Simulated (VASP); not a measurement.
Set up this calculation in VASP 6.6.1, as the native input.

| Item | Value |
| --- | --- |
| Task | work function |
| Functional | PBE |
| Potentials or basis | VASP PAW PBE potentials, release 64 (V_sv, N, Al) |
| Cutoff | 520 eV |
| k mesh | 11 × 11 × 1 |
| Occupations | methfessel-paxton, width 0.1 eV |
| Spin | no spin polarisation |
| Dipole correction | yes |
| Further INCAR settings | ALGO = Fast; EDIFF = 1e-06 |

The structure of AlVN (an interface model) lies in POSCAR:

```
AlVN                                    
1.0
    2.9124880100      0.0000000000      0.0000000000
    0.0000000000      2.9124880100      0.0000000000
    0.0000000000      0.0000000000     21.9889459200
  V               N               Al            
     3     3     3
Selective dynamics
Direct
     0.0000000000000000    0.0000000000000000    0.2728643800000015   F   F   F
     0.5000000000000000    0.5000000000000000    0.3664275977865589   T   T   T
     0.0000000000000000    0.0000000000000000    0.4523536885782138   T   T   T
     0.5000000000000000    0.5000000000000000    0.2728643800000015   F   F   F
     0.0000000000000000    0.0000000000000000    0.3619748965504653   T   T   T
     0.5000000000000000    0.5000000000000000    0.4654269560240205   T   T   T
     0.5000000000000000    0.5000000000000000    0.5551861449900856   T   T   T
     0.0000000000000000    0.0000000000000000    0.6432520301342023   T   T   T
     0.5000000000000000    0.5000000000000000    0.7340186647910982   T   T   T
```

The cell was built by a generator and needn't be a form met in nature.

One way to write it, as run:

INCAR

```
  PREC = Accurate
  ENCUT = 520
  EDIFF = 1E-6
  ISMEAR = 1
  SIGMA = 0.1
  LREAL = False
  LASPH = True
  NELM = 150
  ALGO = Fast
  ISIF = 2
  LWAVE = False
  LCHARG = True
  LDIPOL = True
  IDIPOL = 3
  DIPOL = 0.5 0.5 0.457
  GGA = PE
  LVHAR = True
  LVACPOTAV = True
  KPAR = 2
```

KPOINTS

```
Automatic mesh
0
Gamma
  11 11 1
```

Potentials or basis: VASP PAW PBE potentials, release 64 (V_sv, N, Al).

The run is started by

```sh
$ cat potpaw_PBE.64/V_sv/POTCAR potpaw_PBE.64/N/POTCAR potpaw_PBE.64/Al/POTCAR > POTCAR
$ mpirun -np 2 vasp_std > vasp.out
```

Results of the run:

```
Largest force                   : 1.435 eV/Å
Band gap on the k mesh          : none (metal or under the smearing width)
Work function of the upper face : 4.18 eV
Work function of the lower face : 3.39 eV
```

Caveat: the run has no spin polarisation.

Run time: 4 min on 2 MPI ranks on Intel(R) Xeon(R) Platinum 8259CL CPU @ 2.50GHz (Skylake/Cascade Lake) (shared host), peak memory 0.36 GiB a rank.
